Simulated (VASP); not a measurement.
Consider the following.

```
K
1.0
   -1.85050     1.85050     1.85050
    1.85050    -1.85050     1.85050
    1.85050     1.85050    -1.85050
K
1
Direct
  0.00000   0.00000   0.00000
```

The numbers are results of LDA (Ceperley-Alder, Perdew-Zunger), VASP's LDA PAW potentials (set 64) (plane waves; VASP), not measurements. Run with 500 eV cut-off, 14×14×14 Γ-centred mesh, first-order Methfessel-Paxton smearing of 0.10 eV, potentials K_sv.

Energy and stress use the plane-wave basis of the starting cell.

Problem. The ions, cell shape and volume at an external pressure of 30.0 GPa are relaxed. Which structure does the run end with?

Solution. 
```
K
1.0
   -1.71459     1.71459     1.71459
    1.71459    -1.71459     1.71459
    1.71459     1.71459    -1.71459
K
1
Direct
  0.00000   0.00000   0.00000
```
Space group Im-3m (229), at a tolerance of 0.03 Å.

Problem. How do energy and volume change from the first to the last step?

Solution. The energy (σ→0) changes by +795.3 meV/atom and the volume by -20.5 %, in 3 ionic steps.

The compound is K in the bcc structure. This run relaxes it under an external pressure of 30 GPa, from a cell already compressed to about 20 GPa, so the volume change isn't that from zero pressure. Bcc isn't the stable phase of K at these pressures. Symmetry was kept, so distortions that lower it aren't found.
